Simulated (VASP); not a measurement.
**Band-edge properties of PtF2**

Wanted: where the band edges of PtF2 lie, how heavy the carriers are and how strain moves the gap. The cell is generated by rule, not measured, and may not be a known phase.

Calculated with VASP 6.6.1; PBEsol; plane waves and PAW (Pt, F), in the first sound run; inputs show where later runs differ.

The structure was built from a prototype and need not be the compound's stable phase.

## 1. Set-up

The structure is cubic, space group Fm-3m (No. 225). Conventional cell: a = 4.996 Å, b = 4.996 Å, c = 4.996 Å, α = 90.00°, β = 90.00°, γ = 90.00°. Nearest to Pt lie 8 F at 2.16 Å. F has 4 Pt at 2.16 Å nearest. Farther neighbours and most contacts between anions are not listed.

## 2. Relaxation of the atoms

The cell is kept as given; the atoms are relaxed first, so that no residual force shifts the band edges.

The input, INCAR:

```
SYSTEM = PtF2
PREC = Accurate
ENCUT = 520
EDIFF = 1E-06
NELM = 100
ISMEAR = 0
SIGMA = 0.02
LREAL = .FALSE.
ALGO = Normal
GGA = PS
NBANDS = 18
LORBIT = 11
LWAVE = .FALSE.
LCHARG = .FALSE.
KPAR = 4
IBRION = 2
NSW = 40
ISIF = 2
EDIFFG = -0.005
```

The input, POSCAR:

```
PtF2
1.0
    0.0000000000      2.4978500000      2.4978500000
    2.4978500000      0.0000000000      2.4978500000
    2.4978500000      2.4978500000      0.0000000000
Pt F
1 2
Direct
    0.0000000000      0.0000000000      0.0000000000
    0.2500000000      0.2500000000      0.2500000000
    0.7500000000      0.7500000000      0.7500000000
```

The input, KPOINTS:

```
Automatic mesh
0
Gamma
10 10 10
0 0 0
```

Potentials, in the order of the species: Pt and F (PBE family, release 64).

Launch:

```
$ mpirun -np 4 vasp_std
```

The log of the run:

```text
[banner, memory and clock lines left out]
running    4 mpi-ranks, on    1 nodes
 distrk:  each k-point on    1 cores,    4 groups
 distr:  one band on    1 cores,    1 groups

 POSCAR found type information on POSCAR PtF
 POSCAR found :  2 types and       3 ions
|                                                                             |
|               ----> ADVICE to this user running VASP <----                  |
|                                                                             |
|     You enforced a specific xc type in the INCAR file but a different       |
|     [... a line on the potential file left out ...]
|     I HOPE YOU KNOW WHAT YOU ARE DOING!                                     |
|                                                                             |

 LDA part: xc-table for (Slater+PW92), standard interpolation
 POSCAR, INCAR and KPOINTS ok, starting setup
 FFT: planning ... GRIDC
 FFT: planning ... GRID_SOFT
 FFT: planning ... GRID
 WAVECAR not read
 entering main loop
       N       E                     dE             d eps       ncg     rms          rms(c)
DAV:   1     0.147296668941E+03    0.14730E+03   -0.14207E+04  1716   0.131E+03
DAV:   2    -0.630155072911E+01   -0.15360E+03   -0.14967E+03  1920   0.313E+02
DAV:   3    -0.116648534372E+02   -0.53633E+01   -0.53272E+01  1900   0.580E+01
DAV:   4    -0.116919784737E+02   -0.27125E-01   -0.27122E-01  1824   0.450E+00
DAV:   5    -0.116921678847E+02   -0.18941E-03   -0.18941E-03  1832   0.384E-01    0.224E+01
DAV:   6    -0.109380355128E+02    0.75413E+00   -0.25062E+00  1734   0.182E+01    0.155E+01
DAV:   7    -0.109113146515E+02    0.26721E-01   -0.22370E-01  1716   0.573E+00    0.910E+00
DAV:   8    -0.109054739508E+02    0.58407E-02   -0.15998E-02  1730   0.133E+00    0.116E+00
DAV:   9    -0.109046059665E+02    0.86798E-03   -0.23542E-03  1788   0.504E-01    0.705E-02
DAV:  10    -0.109046578884E+02   -0.51922E-04   -0.14661E-04  1724   0.102E-01    0.324E-02
DAV:  11    -0.109046612028E+02   -0.33144E-05   -0.43832E-06  1762   0.170E-02    0.321E-02
DAV:  12    -0.109046617042E+02   -0.50145E-06   -0.37282E-06  1730   0.194E-02
   1 F= -.10904662E+02 E0= -.10903990E+02  d E =-.109047E+02
 curvature:   0.00 expect dE= 0.000E+00 dE for cont linesearch  0.000E+00
 trial: gam= 0.00000 g(F)=  0.460E-47 g(S)=  0.000E+00 ort = 0.000E+00 (trialstep = 0.100E+01)
 search vector abs. value=  0.100E-09
 reached required accuracy - stopping structural energy minimisation
```

The job ended after 12 s (4 MPI ranks of Intel Xeon Platinum 8488C (Sapphire Rapids), shared host; peak memory 0.65 GiB).

The logs omit lines about the potential files and the build; timing stands in the text.

From OUTCAR (step 2):

```text
ion  position               nearest neighbor table
   1  0.000  0.000  0.000-   3 2.16   3 2.16   3 2.16   2 2.16   3 2.16   2 2.16   2 2.16   2 2.16

  LATTYP: Found a face centered cubic cell.
 ALAT       =     4.9957000000

 Subroutine GETGRP returns: Found 48 space group operations
 (whereof 48 operations were pure point group operations)

The static configuration has the point symmetry O_h .

 Found     47 irreducible k-points:

   k-points           NKPTS =     47   k-points in BZ     NKDIM =     47   number of bands    NBANDS=     18

   dimension x,y,z NGX =    28 NGY =   28 NGZ =   28
   dimension x,y,z NGXF=    56 NGYF=   56 NGZF=   56

   ENCUT  =  520.0 eV  38.22 Ry    6.18 a.u.   6.57  6.57  6.57*2*pi/ulx,y,z

   NELECT =      24.0000    total number of electrons

 k-points in reciprocal lattice and weights: Automatic mesh
   0.00000000  0.00000000  0.00000000       0.001
   0.10000000  0.00000000  0.00000000       0.008
   0.20000000  0.00000000  0.00000000       0.008
   0.30000000  0.00000000  0.00000000       0.008
   0.40000000  0.00000000  0.00000000       0.008
   0.50000000  0.00000000  0.00000000       0.004
   0.10000000  0.10000000  0.00000000       0.006
   0.20000000  0.10000000  0.00000000       0.024
   0.30000000  0.10000000  0.00000000       0.024
[...]
-0.30000000  0.40000000  0.20000000       0.024
  -0.30000000  0.50000000  0.20000000       0.012

 average (electrostatic) potential at core
       1 -66.0148       2 -74.1960       3 -74.1960

 E-fermi :   7.6194

 k-point     1 :       0.0000    0.0000    0.0000
  band No.  band energies     occupation
    ...
      7       1.6046      2.00000
      8       1.6046      2.00000
      9       4.9056      2.00000
     10       4.9056      2.00000
     11       7.6065      1.63945
     12       8.5897      0.00000
     13       8.5897      0.00000
     14       8.5897      0.00000
     15      18.6509      0.00000
     16      18.6509      0.00000
    ...

 k-point     2 :       0.1000    0.0000    0.0000
  band No.  band energies     occupation
    ...
      6       1.3125      2.00000
      7       1.4720      2.00000
      8       1.4720      2.00000
      9       5.0011      2.00000
     10       5.0011      2.00000
     11       7.9839      0.00000
     12       8.4168      0.00000
     13       8.5126      0.00000
     14       8.5126      0.00000
     15      17.8973      0.00000
    ...

 k-point     3 :       0.2000    0.0000    0.0000
  band No.  band energies     occupation
    ...
      7       1.1663      2.00000
      8       1.1663      2.00000
      9       5.1809      2.00000
     10       5.1809      2.00000
     11       7.6083      1.56494
     12       8.3333      0.00000
     13       8.3333      0.00000
     14       9.2587      0.00000
     15      16.5936      0.00000
     16      19.6005      0.00000
    ...

  Total        8.7389313      8.7389313      8.7389313      0.0000000      0.0000000     -0.0000000
  in kB      449.2001015    449.2001015    449.2001015      0.0000000      0.0000000     -0.0000000
  external PRESSURE =     449.2001015 kB  Pullay stress =       0.0000000 kB

  energy-cutoff  :      520.00
  volume of cell :       31.17
      direct lattice vectors                 reciprocal lattice vectors
     0.000000000  2.497850000  2.497850000    -0.200172148  0.200172148  0.200172148
     2.497850000  0.000000000  2.497850000     0.200172148 -0.200172148  0.200172148
     2.497850000  2.497850000  0.000000000     0.200172148  0.200172148 -0.200172148

 POSITION                                       TOTAL-FORCE (eV/Angst)
 -----------------------------------------------------------------------------------
      0.00000      0.00000      0.00000         0.000000      0.000000      0.000000
      1.24893      1.24893      1.24893        -0.000000      0.000000      0.000000
      3.74678      3.74678      3.74678         0.000000     -0.000000     -0.000000
 -----------------------------------------------------------------------------------
    total drift:                                0.000000      0.000000      0.000000

  FREE ENERGIE OF THE ION-ELECTRON SYSTEM (eV)
  ---------------------------------------------------
  free  energy   TOTEN  =       -10.9046617042 eV

  energy  without entropy=      -10.9033181010  energy(sigma->0) =      -10.90398990

 reached required accuracy - stopping structural energy minimisation

 total charge
# of ion       s       p       d       tot
------------------------------------------
    1        0.398   0.439   8.196   9.034
    2        1.764   4.288   0.000   6.053
    3        1.764   4.288   0.000   6.053
--------------------------------------------------
tot          3.927   9.016   8.196  21.140

[... 3 further parts left out ...]
```

The PAW data sets were made with PBE, which is usual practice but a small mismatch for other functionals. The run keeps the 48 symmetry operations of its start, so it cannot find a distortion of lower symmetry.

The forces vanish from the start, and no atom moves.

Numbers from this step:

* SCF cycles: 12
* electrons: 24
* bands: 18
* irreducible k-points: 47
* symmetry operations: 48
* free energy (TOTEN): -10.90 eV
* energy at zero smearing: -10.90 eV
* Fermi energy: 7.619 eV
* pressure: 44.92 GPa
* metallic: yes

## 3. Bands on a dense mesh

A dense even mesh and a path are solved together, since either alone can miss a band edge.

INCAR, as its differences from that of step 2:

```diff
@@ -10,3 +10,3 @@
 GGA = PS
-NBANDS = 18
+NBANDS = 25
 LORBIT = 11
@@ -15,5 +15,2 @@
 KPAR = 4
-IBRION = 2
-NSW = 40
 ISIF = 2
-EDIFFG = -0.005
```

POSCAR is that of step 2.

The input, KPOINTS:

```
Automatic mesh
0
Gamma
14 14 14
0 0 0
```

The input, KPOINTS_OPT:

```
Line mode
24
Line-mode
Reciprocal
  0.00000000   0.00000000   0.00000000 GAMMA
  0.50000000   0.00000000   0.50000000 X

  0.50000000   0.00000000   0.50000000 X
  0.50000000   0.25000000   0.75000000 W

  0.50000000   0.25000000   0.75000000 W
  0.37500000   0.37500000   0.75000000 K

  0.37500000   0.37500000   0.75000000 K
  0.00000000   0.00000000   0.00000000 GAMMA

  0.00000000   0.00000000   0.00000000 GAMMA
  0.50000000   0.50000000   0.50000000 L

  0.50000000   0.50000000   0.50000000 L
  0.62500000   0.25000000   0.62500000 U

  0.62500000   0.25000000   0.62500000 U
  0.50000000   0.25000000   0.75000000 W

  0.50000000   0.25000000   0.75000000 W
  0.50000000   0.50000000   0.50000000 L

  0.50000000   0.50000000   0.50000000 L
  0.37500000   0.37500000   0.75000000 K

  0.62500000   0.25000000   0.62500000 U
  0.50000000   0.00000000   0.50000000 X
```

Launch:

```
$ mpirun -np 4 vasp_std
```

The log of the run:

```text
[banner, memory and clock lines left out]
running    4 mpi-ranks, on    1 nodes
 distrk:  each k-point on    1 cores,    4 groups
 distr:  one band on    1 cores,    1 groups

 POSCAR found type information on POSCAR PtF
 POSCAR found :  2 types and       3 ions
 [... a notice as in an earlier step ...]

 LDA part: xc-table for (Slater+PW92), standard interpolation
 POSCAR, INCAR and KPOINTS ok, starting setup
 FFT: planning ... GRIDC
 FFT: planning ... GRID_SOFT
 FFT: planning ... GRID
 WAVECAR not read
 entering main loop
       N       E                     dE             d eps       ncg     rms          rms(c)
DAV:   1     0.142558823026E+03    0.14256E+03   -0.13247E+04  5256   0.948E+02
DAV:   2    -0.699152477287E+01   -0.14955E+03   -0.14365E+03  6396   0.254E+02
DAV:   3    -0.116673589381E+02   -0.46758E+01   -0.46325E+01  6167   0.421E+01
DAV:   4    -0.116906811761E+02   -0.23322E-01   -0.23320E-01  6195   0.329E+00
DAV:   5    -0.116908643594E+02   -0.18318E-03   -0.18318E-03  6283   0.291E-01    0.224E+01
DAV:   6    -0.109377413537E+02    0.75312E+00   -0.16087E+00  5397   0.131E+01    0.157E+01
DAV:   7    -0.109122487511E+02    0.25493E-01   -0.18629E-01  5683   0.399E+00    0.897E+00
DAV:   8    -0.109057728603E+02    0.64759E-02   -0.12554E-02  6277   0.900E-01    0.826E-01
DAV:   9    -0.109053078586E+02    0.46500E-03   -0.12411E-03  6244   0.289E-01    0.659E-02
DAV:  10    -0.109053581476E+02   -0.50289E-04   -0.72713E-05  5539   0.536E-02    0.303E-02
DAV:  11    -0.109053632004E+02   -0.50528E-05   -0.34287E-06  6003   0.109E-02    0.178E-02
DAV:  12    -0.109053639376E+02   -0.73721E-06   -0.21971E-06  5484   0.107E-02
   1 F= -.10905364E+02 E0= -.10904851E+02  d E =-.102491E-02
 Start KPOINTS_OPT (optional k-point list driver)
k-point batch [1-104\240]
       N       E                     dE             ncg
DAV:   1     0.132559627362E+05   -0.60899E+05     5248
DAV:   2    -0.216638626165E+04   -0.15422E+05     6396
DAV:   3    -0.264243548028E+04   -0.47605E+03     6253
DAV:   4    -0.264498014534E+04   -0.25447E+01     6535
DAV:   5    -0.264500318342E+04   -0.23038E-01     6528
DAV:   6    -0.264500348967E+04   -0.30625E-03     6530
DAV:   7    -0.264500349407E+04   -0.43933E-05     5745
DAV:   8    -0.264500349432E+04   -0.25509E-06     4792
[...]
k-point batch [209-240\240]
       N       E                     dE             ncg
DAV:   1     0.720357669011E+05   -0.28574E+05     1624
DAV:   2     0.673428407370E+05   -0.46929E+04     1948
DAV:   3     0.672006414416E+05   -0.14220E+03     1958
DAV:   4     0.671999017370E+05   -0.73970E+00     2008
DAV:   5     0.671998953562E+05   -0.63809E-02     2071
DAV:   6     0.671998952738E+05   -0.82340E-04     2054
DAV:   7     0.671998952727E+05   -0.11456E-05     1814
DAV:   8     0.671998952726E+05   -0.69849E-07     1531
```

The job ended after 70 s (4 MPI ranks; peak memory 0.96 GiB).

From OUTCAR (step 3):

```text
The static configuration has the point symmetry O_h .

 Found    104 irreducible k-points:

   k-points           NKPTS =    104   k-points in BZ     NKDIM =    104   number of bands    NBANDS=     25

   NELECT =      24.0000    total number of electrons

 E-fermi :   7.6503

 k-point     1 :       0.0000    0.0000    0.0000
  band No.  band energies     occupation
    ...
      7       1.6040      2.00000
      8       1.6040      2.00000
      9       4.9074      2.00000
     10       4.9074      2.00000
     11       7.6070      1.99781
     12       8.5920      0.00000
     13       8.5920      0.00000
     14       8.5920      0.00000
     15      18.6513      0.00000
     16      18.6513      0.00000
    ...

 k-point     2 :       0.0714    0.0000    0.0000
  band No.  band energies     occupation
    ...
      6       1.4482      2.00000
      7       1.5339      2.00000
      8       1.5339      2.00000
      9       4.9589      2.00000
     10       4.9589      2.00000
     11       7.8250      0.00000
     12       8.4830      0.00000
     13       8.5515      0.00000
     14       8.5515      0.00000
     15      18.2275      0.00000
    ...

  Total        8.7295894      8.7295894      8.7295894     -0.0000000     -0.0000000      0.0000000
  in kB      448.7199111    448.7199111    448.7199111     -0.0000000     -0.0000000      0.0000000
  external PRESSURE =     448.7199111 kB  Pullay stress =       0.0000000 kB

 POSITION                                       TOTAL-FORCE (eV/Angst)
 -----------------------------------------------------------------------------------
      0.00000      0.00000      0.00000         0.000000      0.000000     -0.000000
      1.24893      1.24893      1.24893        -0.000000      0.000000     -0.000000
      3.74678      3.74678      3.74678         0.000000     -0.000000      0.000000
 -----------------------------------------------------------------------------------
    total drift:                                0.000000      0.000000      0.000000

  FREE ENERGIE OF THE ION-ELECTRON SYSTEM (eV)
  ---------------------------------------------------
  free  energy   TOTEN  =       -10.9053639376 eV

  energy  without entropy=      -10.9043390304  energy(sigma->0) =      -10.90485148

 total charge
# of ion       s       p       d       tot
------------------------------------------
    1        0.398   0.439   8.198   9.034
    2        1.764   4.289   0.000   6.053
    3        1.764   4.289   0.000   6.053
--------------------------------------------------
tot          3.926   9.016   8.198  21.140

[... 6 parts as in an earlier step ...]

[... 6 further parts left out ...]
```

Numbers from this step:

| Quantity | Value |
| --- | --- |
| bands | 25 |
| irreducible k-points | 104 |
| free energy (TOTEN) | -10.91 eV |
| Fermi energy | 7.650 eV |
| pressure | 44.87 GPa |

The electronic bands at the labelled points (eV, zero at the Fermi level; # counts the bands kept):

| point | #8 | #9 | #10 | #11 | #12 | #13 |
| --- | --- | --- | --- | --- | --- | --- |
| Γ | -2.74 | -0.04 | 0.94 | 0.94 | 0.94 | 11.00 |
| 0.52 of the way | -2.37 | -0.10 | 0.10 | 0.10 | 2.82 | 8.56 |
| X | -2.08 | -1.85 | -0.35 | -0.35 | 6.46 | 8.06 |
| 0.48 of the way | -2.06 | -1.73 | -0.67 | -0.32 | 6.44 | 8.78 |
| W | -2.03 | -1.30 | -1.30 | -0.29 | 6.42 | 8.98 |
| 0.48 of the way | -2.05 | -1.44 | -1.03 | -0.24 | 6.36 | 8.78 |
| K | -2.04 | -1.44 | -0.91 | -0.18 | 6.31 | 8.66 |
| 0.48 of the way | -2.13 | -0.41 | -0.30 | 0.49 | 3.30 | 8.17 |
| Γ | -2.74 | -0.04 | 0.94 | 0.94 | 0.94 | 11.00 |
| 0.52 of the way | -2.39 | -0.52 | 0.58 | 0.58 | 2.43 | 8.19 |
| L | -2.44 | -1.69 | 0.43 | 0.43 | 5.23 | 5.91 |
| 0.52 of the way | -2.22 | -1.55 | -0.26 | 0.15 | 5.64 | 6.87 |
| U | -2.04 | -1.44 | -0.91 | -0.18 | 6.31 | 8.66 |
| 0.48 of the way | -2.05 | -1.44 | -1.01 | -0.24 | 6.35 | 8.76 |
| W | -2.03 | -1.30 | -1.30 | -0.29 | 6.42 | 8.98 |
| 0.48 of the way | -2.24 | -1.51 | -0.42 | 0.06 | 5.76 | 7.15 |
| L | -2.44 | -1.69 | 0.43 | 0.43 | 5.23 | 5.91 |
| 0.48 of the way | -2.25 | -1.58 | -0.16 | 0.19 | 5.58 | 6.73 |
| K | -2.04 | -1.44 | -0.91 | -0.18 | 6.31 | 8.66 |
| jump to U | -2.04 | -1.44 | -0.91 | -0.18 | 6.31 | 8.66 |
| 0.48 of the way | -2.07 | -1.76 | -0.57 | -0.30 | 6.44 | 8.49 |
| X | -2.08 | -1.85 | -0.35 | -0.35 | 6.46 | 8.06 |

Of the projections kept (Pt, F), the largest for each band there; the rest of the weight can lie on other orbitals:

| point | #8 | #9 | #10 | #11 | #12 | #13 |
| --- | --- | --- | --- | --- | --- | --- |
| Γ | Pt 1.00 | Pt 0.73 | Pt 0.71 | Pt 0.71 | Pt 0.71 | Pt 1.00 |
| X | Pt 1.00 | Pt 0.94 | Pt 0.77 | Pt 0.77 | Pt 0.67 | Pt 0.78 |
| W | Pt 0.86 | Pt 0.89 | Pt 0.89 | Pt 0.76 | Pt 0.69 | Pt 0.57 |
| K | Pt 0.96 | Pt 0.89 | Pt 0.83 | Pt 0.76 | Pt 0.68 | Pt 0.54 |
| Γ | Pt 1.00 | Pt 0.73 | Pt 0.71 | Pt 0.71 | Pt 0.71 | Pt 1.00 |
| L | Pt 0.99 | Pt 0.95 | Pt 0.71 | Pt 0.71 | Pt 0.64 | F 0.61 |

At 44.9 GPa the cell is away from the equilibrium volume of this level: left free, it would expand.

(Part 1 of 3 ends here.)

[Lines on the potential files, build, host, timing and source positions are cut from VASP's logs without a mark.]

[Logs are printed without paths, hosts, clocks, repeated set-up lines and the standing remarks that a program may print on its own settings, such as how far it seeks lower states.]

[Hosts, paths, dates, database ids (printed as entryN), source tags and the programs' standing remarks are cut or masked in the printed files.]

[In band tables of VASP the shares of atoms and orbitals are scaled to a sum of 1 inside the atoms' spheres.]
